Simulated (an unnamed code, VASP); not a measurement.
# NbTe2 in two plane-wave programs

Aim: how closely do two programs agree when they are given the same cell, functional and k mesh? The cell is taken from a series of runs on this material, whose earlier steps may have relaxed, scaled, displaced or heated it; both programs get it as it stands.

Method: plane waves, with VASP 6.6.1 beside it; PBE, in the unnamed code.

### Step 1. Set-up

The cell holds 3 atoms: 1 Nb and 2 Te. Its edges and angles: a = 3.694 Å, b = 3.694 Å, c = 31.000 Å, α = 90.0°, β = 90.0°, γ = 120.0°. Vacuum lies along c.

### Step 2. VASP: zone-centre phonons, PBE

Second derivatives magnify differences that forces hide, and they need a tight electronic threshold.

Lines of VASP's logs that name or quote its potential files are left out.

Input file INCAR:

```
SYSTEM = NbTe2
PREC = Accurate
ENCUT = 500
EDIFF = 1E-08
NELM = 120
ISMEAR = 1
SIGMA = 0.15
LREAL = .FALSE.
ALGO = Normal
GGA = PE
NBANDS = 18
LASPH = .TRUE.
LORBIT = 11
LWAVE = .FALSE.
LCHARG = .FALSE.
ISIF = 2
IBRION = 8
GGA_COMPAT = .FALSE.
NELMDL = -8
KPAR = 2
```

Input file POSCAR:

```
NbTe2
1.0
    3.6941741295      0.0000000000      0.0000000000
   -1.8470870647      3.1992486421      0.0000000000
    0.0000000000      0.0000000000     31.0000000000
Nb Te
1 2
Direct
    0.3333333333      0.6666666667      0.3225806452
    0.6666666666      0.3333333334      0.3819730431
    0.6666666666      0.3333333334      0.2631882473
```

Input file KPOINTS:

```
Automatic mesh
0
Gamma
18 18 1
0 0 0
```

PAW data sets: Nb_sv and Te (PBE family, release 64).

Run with:

```sh
mpirun -np 2 vasp_std
```

Numbers of over 12 decimals in the logs are rounded to 6 here.

The log of the run:

```text
[banner, memory and clock lines left out]
running    2 mpi-ranks, on    1 nodes
 distrk:  each k-point on    1 cores,    2 groups
 distr:  one band on    1 cores,    1 groups

 POSCAR found type information on POSCAR NbTe
 POSCAR found :  2 types and       3 ions
 LDA part: xc-table for (Slater+PW92), standard interpolation
 POSCAR, INCAR and KPOINTS ok, starting setup
 FFT: planning ... GRIDC
 FFT: planning ... GRID_SOFT
 FFT: planning ... GRID
 WAVECAR not read
 entering main loop
       N       E                     dE             d eps       ncg     rms          rms(c)
DAV:   1     0.137370009286E+03    0.13737E+03   -0.10305E+04  1852   0.944E+02
DAV:   2    -0.195452313597E+01   -0.13932E+03   -0.13649E+03  1928   0.231E+02
DAV:   3    -0.181340714211E+02   -0.16180E+02   -0.15977E+02  2620   0.648E+01
DAV:   4    -0.186191491742E+02   -0.48508E+00   -0.47696E+00  1872   0.120E+01
DAV:   5    -0.186460705781E+02   -0.26921E-01   -0.26730E-01  2392   0.275E+00
DAV:   6    -0.186465390884E+02   -0.46851E-03   -0.46717E-03  1812   0.327E-01
DAV:   7    -0.186465595731E+02   -0.20485E-04   -0.20477E-04  2168   0.690E-02
DAV:   8    -0.186465600432E+02   -0.47014E-06   -0.47024E-06  2092   0.101E-02    0.960E+00
DAV:   9    -0.180499948873E+02    0.59657E+00   -0.62116E+00  2088   0.155E+01    0.629E+00
DAV:  10    -0.178877243659E+02    0.16227E+00   -0.31740E+00  1960   0.950E+00    0.263E+00
DAV:  11    -0.177799878662E+02    0.10774E+00   -0.41791E-01  1872   0.449E+00    0.992E-01
DAV:  12    -0.177798707872E+02    0.11708E-03   -0.88669E-02  2166   0.167E+00    0.482E-01
DAV:  13    -0.177758773798E+02    0.39934E-02   -0.21091E-02  1984   0.107E+00    0.144E-01
DAV:  14    -0.177754573523E+02    0.42003E-03   -0.12713E-03  1950   0.290E-01    0.979E-02
[...]
DAV:  23    -0.177759724602E+02   -0.52666E-05   -0.16339E-07  1626   0.180E-03    0.600E-04
DAV:  24    -0.177759758800E+02   -0.34198E-05   -0.61916E-08  1590   0.126E-03    0.224E-04
DAV:  25    -0.177759772215E+02   -0.13416E-05   -0.18691E-08  1384   0.455E-04    0.257E-04
DAV:  26    -0.177759782548E+02   -0.10333E-05   -0.11377E-08  1442   0.544E-04    0.177E-04
DAV:  27    -0.177759786675E+02   -0.41272E-06   -0.40540E-09  1402   0.306E-04    0.122E-04
DAV:  28    -0.177759787575E+02   -0.89959E-07    0.11249E-10  1112   0.154E-04    0.305E-05
DAV:  29    -0.177759788163E+02   -0.58839E-07    0.41003E-11  1194   0.125E-04    0.376E-05
DAV:  30    -0.177759788211E+02   -0.48130E-08    0.57936E-10   836   0.669E-05
   1 F= -.17775979E+02 E0= -.17774677E+02  d E =-.390477E-02
 Linear response reoptimize wavefunctions to high precision
DAV:   1    -0.177759788316E+02   -0.10495E-07    0.55838E-10  1086   0.422E-05
DAV:   2    -0.177759788316E+02   -0.14552E-10    0.60578E-10   840   0.215E-05
 Linear response DOF=           4
 Linear response progress:
  Degree of freedom:   1/  4
       N       E                     dE             d eps       ncg     rms          rms(c)
RMM:   1    -0.562993383948E+00   -0.56299E+00    0.64379E+00  6302   0.282E+01
RMM:   2    -0.483724930574E+00    0.79268E-01   -0.53343E-01  9170   0.522E+00    0.159E-01
RMM:   3    -0.484094016251E+00   -0.36909E-03   -0.38879E-02 11173   0.138E+00    0.914E-02
RMM:   4    -0.485100505632E+00   -0.10065E-02   -0.11746E-02 13845   0.465E-01    0.500E-02
RMM:   5    -0.485314715658E+00   -0.21421E-03   -0.49930E-04 14033   0.139E-01    0.357E-02
RMM:   6    -0.485281878352E+00    0.32837E-04   -0.31288E-04 13274   0.957E-02    0.146E-02
RMM:   7    -0.485207596842E+00    0.74282E-04   -0.81678E-05 14249   0.399E-02    0.490E-03
RMM:   8    -0.485145317371E+00    0.62279E-04   -0.25393E-05 14268   0.277E-02    0.334E-03
RMM:   9    -0.485150263502E+00   -0.49461E-05   -0.32896E-05 14277   0.146E-02    0.122E-03
RMM:  10    -0.485152232414E+00   -0.19689E-05    0.84475E-06 14691   0.915E-03    0.319E-04
RMM:  11    -0.485152034692E+00    0.19772E-06    0.34694E-05 15266   0.584E-03    0.276E-04
RMM:  12    -0.485159491622E+00   -0.74569E-05    0.10536E-05 14780   0.432E-03    0.146E-04
RMM:  13    -0.485160936154E+00   -0.14445E-05    0.56418E-06 15041   0.325E-03    0.422E-05
RMM:  14    -0.485162564094E+00   -0.16279E-05   -0.60658E-06 15007   0.251E-03    0.512E-05
RMM:  15    -0.485163612436E+00   -0.10483E-05   -0.20459E-06 13782   0.208E-03    0.248E-05
RMM:  16    -0.485163922347E+00   -0.30991E-06   -0.33810E-07 15340   0.166E-03    0.343E-05
RMM:  17    -0.485165990494E+00   -0.20681E-05   -0.57715E-06 13712   0.145E-03    0.217E-05
RMM:  18    -0.485164634482E+00    0.13560E-05    0.96674E-07 12650   0.118E-03    0.364E-05
RMM:  19    -0.485164841444E+00   -0.20696E-06   -0.18604E-06 14873   0.953E-04    0.509E-05
RMM:  20    -0.485164429923E+00    0.41152E-06    0.17415E-07 14105   0.810E-04    0.755E-05
RMM:  21    -0.485164567343E+00   -0.13742E-06   -0.87018E-07 15085   0.674E-04    0.842E-05
RMM:  22    -0.485164578876E+00   -0.11533E-07   -0.42768E-08 15319   0.570E-04    0.927E-05
RMM:  23    -0.485164642157E+00   -0.63281E-07   -0.94861E-07 13047   0.484E-04    0.995E-05
RMM:  24    -0.485164652211E+00   -0.10054E-07    0.35895E-07 13625   0.419E-04    0.100E-04
 first order change of Fermi-energy  -0.27760E-03
 force on displaced ion       1 direction 1 :  -9.970  -0.000   0.000
 Linear response progress:
  Degree of freedom:   2/  4
       N       E                     dE             d eps       ncg     rms          rms(c)
RMM:   1    -0.690357594485E+00   -0.69036E+00    0.79647E+00  1454   0.307E+01
RMM:   2    -0.596820468597E+00    0.93537E-01   -0.56926E-01  2099   0.514E+00    0.188E-01
RMM:   3    -0.596715468845E+00    0.10500E-03   -0.34369E-02  2318   0.123E+00    0.118E-01
RMM:   4    -0.597739817845E+00   -0.10243E-02   -0.12427E-02  2723   0.393E-01    0.666E-02
RMM:   5    -0.597994103804E+00   -0.25429E-03   -0.90295E-04  2968   0.136E-01    0.471E-02
RMM:   6    -0.597743715811E+00    0.25039E-03   -0.34817E-04  2826   0.881E-02    0.182E-02
RMM:   7    -0.597539978735E+00    0.20374E-03   -0.60550E-05  2932   0.400E-02    0.142E-02
RMM:   8    -0.597534148272E+00    0.58305E-05   -0.36900E-05  2943   0.271E-02    0.474E-03
RMM:   9    -0.597542869341E+00   -0.87211E-05   -0.17103E-05  3137   0.168E-02    0.274E-03
RMM:  10    -0.597536451779E+00    0.64176E-05   -0.14118E-05  2904   0.114E-02    0.155E-03
RMM:  11    -0.597539021526E+00   -0.25697E-05   -0.72578E-06  3154   0.667E-03    0.155E-03
RMM:  12    -0.597547264024E+00   -0.82425E-05   -0.43023E-06  3036   0.474E-03    0.826E-04
RMM:  13    -0.597550916979E+00   -0.36530E-05   -0.52903E-06  2885   0.397E-03    0.447E-04
RMM:  14    -0.597551506638E+00   -0.58966E-06    0.14790E-06  3040   0.278E-03    0.314E-04
[...]
RMM:  31    -0.597553756623E+00   -0.19057E-07   -0.49914E-07  2839   0.196E-04    0.237E-05
RMM:  32    -0.597553762476E+00   -0.58533E-08    0.19207E-07  2681   0.178E-04    0.260E-05
RMM:  33    -0.597553766654E+00   -0.41774E-08   -0.40900E-07  2263   0.162E-04    0.288E-05
RMM:  34    -0.597553771783E+00   -0.51290E-08    0.16141E-07  2658   0.149E-04    0.309E-05
RMM:  35    -0.597553766458E+00    0.53253E-08   -0.31706E-07  2280   0.137E-04    0.346E-05
RMM:  36    -0.597553767620E+00   -0.11620E-08    0.12422E-07  1927   0.125E-04    0.366E-05
RMM:  37    -0.597553772436E+00   -0.48159E-08   -0.40639E-07  2021   0.116E-04    0.387E-05
RMM:  38    -0.597553790231E+00   -0.17795E-07    0.12656E-07  2863   0.108E-04    0.391E-05
 first order change of Fermi-energy  -0.49758E-04
 force on displaced ion       1 direction 3 :  -0.000   0.000 -14.517
 Linear response progress:
  Degree of freedom:   3/  4
       N       E                     dE             d eps       ncg     rms          rms(c)
RMM:   1    -0.443253000597E-01   -0.44325E-01   -0.21898E-02 14918   0.963E-01
RMM:   2    -0.399557425789E-01    0.43696E-02   -0.61436E-03 11812   0.368E-01    0.689E-02
RMM:   3    -0.400911602333E-01   -0.13542E-03   -0.67200E-04 13224   0.114E-01    0.383E-02
RMM:   4    -0.401440607403E-01   -0.52901E-04   -0.11495E-04 14453   0.418E-02    0.293E-02
RMM:   5    -0.402406112912E-01   -0.96551E-04   -0.35293E-05 12864   0.296E-02    0.408E-03
RMM:   6    -0.402323712438E-01    0.82400E-05   -0.11275E-05 14758   0.117E-02    0.210E-03
RMM:   7    -0.402287583778E-01    0.36129E-05   -0.33439E-06 15342   0.512E-03    0.480E-04
RMM:   8    -0.402279827964E-01    0.77558E-06   -0.94316E-07 15825   0.213E-03    0.291E-04
RMM:   9    -0.402281145862E-01   -0.13179E-06   -0.36206E-07 15735   0.960E-04    0.135E-04
RMM:  10    -0.402281338999E-01   -0.19314E-07    0.19525E-08 16172   0.444E-04    0.585E-05
RMM:  11    -0.402282332286E-01   -0.99329E-07   -0.15564E-07 15940   0.221E-04    0.208E-05
RMM:  12    -0.402282637761E-01   -0.30547E-07    0.12670E-07 16221   0.112E-04    0.157E-05
RMM:  13    -0.402282800382E-01   -0.16262E-07   -0.53656E-08 16324   0.612E-05    0.111E-05
RMM:  14    -0.402282999372E-01   -0.19899E-07    0.50398E-08 15539   0.360E-05    0.304E-06
RMM:  15    -0.402282993666E-01    0.57056E-09   -0.31339E-08 16187   0.203E-05    0.172E-06
 first order change of Fermi-energy   0.10944E-03
 force on displaced ion       2 direction 1 :  -4.398   0.001   0.003
 Linear response progress:
  Degree of freedom:   4/  4
       N       E                     dE             d eps       ncg     rms          rms(c)
RMM:   1    -0.874161093120E-01   -0.87416E-01   -0.10165E-02  3387   0.104E+00
RMM:   2    -0.816351381398E-01    0.57810E-02   -0.79478E-03  2747   0.395E-01    0.127E-01
RMM:   3    -0.816396829553E-01   -0.45448E-05   -0.82788E-04  2612   0.163E-01    0.837E-02
RMM:   4    -0.816518545995E-01   -0.12172E-04   -0.20405E-04  2874   0.750E-02    0.655E-02
RMM:   5    -0.816700976687E-01   -0.18243E-04   -0.72136E-05  3028   0.402E-02    0.517E-02
RMM:   6    -0.817128880952E-01   -0.42790E-04   -0.39490E-05  2581   0.444E-02    0.915E-03
RMM:   7    -0.817094366211E-01    0.34515E-05   -0.15615E-05  3244   0.171E-02    0.680E-03
RMM:   8    -0.817105214231E-01   -0.10848E-05   -0.32958E-06  3350   0.783E-03    0.255E-03
RMM:   9    -0.817112511321E-01   -0.72971E-06   -0.59909E-07  3454   0.320E-03    0.168E-03
RMM:  10    -0.817123660774E-01   -0.11149E-05   -0.11604E-07  3192   0.174E-03    0.988E-04
RMM:  11    -0.817139319945E-01   -0.15659E-05   -0.53738E-08  2973   0.149E-03    0.539E-04
RMM:  12    -0.817138907153E-01    0.41279E-07   -0.56856E-09  3167   0.642E-04    0.106E-04
RMM:  13    -0.817145580861E-01   -0.66737E-06   -0.22706E-07  3113   0.389E-04    0.214E-04
RMM:  14    -0.817151658955E-01   -0.60781E-06   -0.13103E-07  3094   0.333E-04    0.401E-05
RMM:  15    -0.817153488620E-01   -0.18297E-06   -0.17701E-07  3133   0.160E-04    0.312E-05
RMM:  16    -0.817154699674E-01   -0.12111E-06   -0.64143E-08  3328   0.933E-05    0.124E-05
RMM:  17    -0.817154813796E-01   -0.11412E-07   -0.96267E-08  3143   0.652E-05    0.981E-06
RMM:  18    -0.817154833881E-01   -0.20084E-08   -0.64609E-10  3245   0.392E-05    0.131E-05
 first order change of Fermi-energy   0.56610E+00
 force on displaced ion       2 direction 3 :   0.000   0.000  -9.318
 Linear response finished
```

Hardware: 2 MPI ranks of Intel Xeon Platinum 8259CL at 2.50GHz (Skylake/Cascade Lake), shared host.

Parts of OUTCAR (step 2):

```text
ion  position               nearest neighbor table
   1  0.333  0.667  0.323-   2 2.82   3 2.82   2 2.82   3 2.82   2 2.82   3 2.82
   2  0.667  0.333  0.382-   1 2.82   1 2.82   1 2.82   3 3.68
   3  0.667  0.333  0.263-   1 2.82   1 2.82   1 2.82   2 3.68

  LATTYP: Found a hexagonal cell.
 ALAT       =     3.6941741295
 C/A-ratio  =     8.3915914392

 Subroutine GETGRP returns: Found 12 space group operations
 (whereof  6 operations were pure point group operations)

The static configuration has the point symmetry C_3v.
 The point group associated with its full space group is D_3h.

 Found     37 irreducible k-points:

   k-points           NKPTS =     37   k-points in BZ     NKDIM =     37   number of bands    NBANDS=     18

   dimension x,y,z NGX =    28 NGY =   28 NGZ =  240
   dimension x,y,z NGXF=    56 NGYF=   56 NGZF=  480

   ENCUT  =  500.0 eV  36.75 Ry    6.06 a.u.   6.74  6.74 56.52*2*pi/ulx,y,z

   NELECT =      25.0000    total number of electrons

 k-points in reciprocal lattice and weights: Automatic mesh
   0.00000000  0.00000000  0.00000000       0.003
   0.05555556  0.00000000  0.00000000       0.019
   0.11111111  0.00000000  0.00000000       0.019
   0.16666667 -0.00000000  0.00000000       0.019
   0.22222222 -0.00000000  0.00000000       0.019
   0.27777778 -0.00000000  0.00000000       0.019
   0.33333333 -0.00000000  0.00000000       0.019
   0.38888889 -0.00000000  0.00000000       0.019
   0.44444444 -0.00000000  0.00000000       0.019
[...]
0.33333333  0.27777778  0.00000000       0.037
   0.33333333  0.33333333  0.00000000       0.006

 average (electrostatic) potential at core
       1 -91.1538       2 -96.1502       3 -96.1502

  Total       -0.0517724     -0.0517724     -0.0304003     -0.0000000      0.0000000      0.0000000
  in kB       -0.2264029     -0.2264029     -0.1329419     -0.0000000      0.0000000      0.0000000
  external PRESSURE =      -0.1952493 kB  Pullay stress =       0.0000000 kB

  energy-cutoff  :      500.00
  volume of cell :      366.38
      direct lattice vectors                 reciprocal lattice vectors
     3.694174129  0.000000000  0.000000000     0.270696498  0.156286696  0.000000000
    -1.847087065  3.199248642  0.000000000     0.000000000  0.312573392  0.000000000
     0.000000000  0.000000000 31.000000000     0.000000000  0.000000000  0.032258065

 POSITION                                       TOTAL-FORCE (eV/Angst)
 -----------------------------------------------------------------------------------
     -0.00000      2.13283     10.00000         0.000000     -0.000000     -0.000000
      1.84709      1.06642     11.84116        -0.000000      0.000000     -0.003565
      1.84709      1.06642      8.15884         0.000000      0.000000      0.003565
 -----------------------------------------------------------------------------------
    total drift:                                0.000001     -0.000000      0.000030

 Eigenvectors and eigenvalues of the dynamical matrix
 ----------------------------------------------------

   1 f  =    7.217273 THz    45.347461 2PiTHz  240.742301 cm-1    29.848228 meV
             X         Y         Z           dx          dy          dz
     -0.000000  2.132832 10.000000    -0.000000    0.000000   -0.856216
      1.847087  1.066416 11.841164     0.000000   -0.000000    0.365304
      1.847087  1.066416  8.158836     0.000000   -0.000000    0.365304

   2 f  =    5.978185 THz    37.562047 2PiTHz  199.410803 cm-1    24.723777 meV
             X         Y         Z           dx          dy          dz
     -0.000000  2.132832 10.000000    -0.791861   -0.326775    0.000000
      1.847087  1.066416 11.841164     0.337226    0.139162    0.000000
      1.847087  1.066416  8.158836     0.337226    0.139162    0.000000

   3 f  =    5.978185 THz    37.562047 2PiTHz  199.410803 cm-1    24.723777 meV
             X         Y         Z           dx          dy          dz
     -0.000000  2.132832 10.000000     0.326775   -0.791861    0.000000
      1.847087  1.066416 11.841164    -0.139162    0.337226    0.000000
      1.847087  1.066416  8.158836    -0.139162    0.337226   -0.000000

   4 f  =    4.668178 THz    29.331025 2PiTHz  155.713646 cm-1    19.306023 meV
             X         Y         Z           dx          dy          dz
     -0.000000  2.132832 10.000000    -0.000000    0.000000   -0.000000
      1.847087  1.066416 11.841164     0.000000   -0.000000    0.707107
      1.847087  1.066416  8.158836     0.000000    0.000000   -0.707107

   5 f  =    2.708372 THz    17.017202 2PiTHz   90.341562 cm-1    11.200921 meV
             X         Y         Z           dx          dy          dz
     -0.000000  2.132832 10.000000    -0.000000   -0.000000   -0.000000
      1.847087  1.066416 11.841164    -0.653636   -0.269742    0.000000
      1.847087  1.066416  8.158836     0.653636    0.269742    0.000000

   6 f  =    2.708372 THz    17.017202 2PiTHz   90.341562 cm-1    11.200921 meV
             X         Y         Z           dx          dy          dz
     -0.000000  2.132832 10.000000     0.000000   -0.000000    0.000000
      1.847087  1.066416 11.841164     0.269742   -0.653636   -0.000000
      1.847087  1.066416  8.158836    -0.269742    0.653636    0.000000

   7 f/i=    0.000033 THz     0.000207 2PiTHz    0.001097 cm-1     0.000136 meV
             X         Y         Z           dx          dy          dz
     -0.000000  2.132832 10.000000    -0.000000   -0.000000   -0.516618
      1.847087  1.066416 11.841164    -0.000000   -0.000000   -0.605436
      1.847087  1.066416  8.158836    -0.000000   -0.000000   -0.605436

   8 f/i=    0.004893 THz     0.030743 2PiTHz    0.163207 cm-1     0.020235 meV
             X         Y         Z           dx          dy          dz
     -0.000000  2.132832 10.000000    -0.397446   -0.328955    0.000000
      1.847087  1.066416 11.841164    -0.466633   -0.386220    0.000000
      1.847087  1.066416  8.158836    -0.466633   -0.386220    0.000000

   9 f/i=    0.004893 THz     0.030743 2PiTHz    0.163207 cm-1     0.020235 meV
             X         Y         Z           dx          dy          dz
     -0.000000  2.132832 10.000000    -0.328955    0.397446    0.000000
      1.847087  1.066416 11.841164    -0.386220    0.466633    0.000000
      1.847087  1.066416  8.158836    -0.386220    0.466633    0.000000

 ELASTIC MODULI CONTR FROM IONIC RELAXATION (kBar)
 Direction    XX          YY          ZZ          XY          YZ          ZX
 --------------------------------------------------------------------------------
 XX         -59.7645    -38.1115   -128.3517     -0.0000     -0.0000     -0.0000
 YY         -38.1115    -59.7645   -128.3517     -0.0000     -0.0000     -0.0000
 ZZ        -128.3517   -128.3517   -336.6331     -0.0000     -0.0000     -0.0000
 XY          -0.0000     -0.0000     -0.0000    -10.8265      0.0000      0.0000
 YZ          -0.0000     -0.0000     -0.0000      0.0000   -123.0785     -0.0000
 ZX          -0.0000     -0.0000     -0.0000      0.0000     -0.0000    -83.1763
 --------------------------------------------------------------------------------
```

(Continued in part 2 of 2.)

[Lines on the potential files, build, host, timing and source positions are cut from VASP's logs without a mark.]

[Logs are printed without paths, hosts, clocks, repeated set-up lines and the standing remarks that a program may print on its own settings, such as how far it seeks lower states.]

[Hosts, paths, dates, database ids (printed as entryN), source tags and the programs' standing remarks are cut or masked in the printed files.]

[VASP runs that did not converge can be left out without a line of their own.]
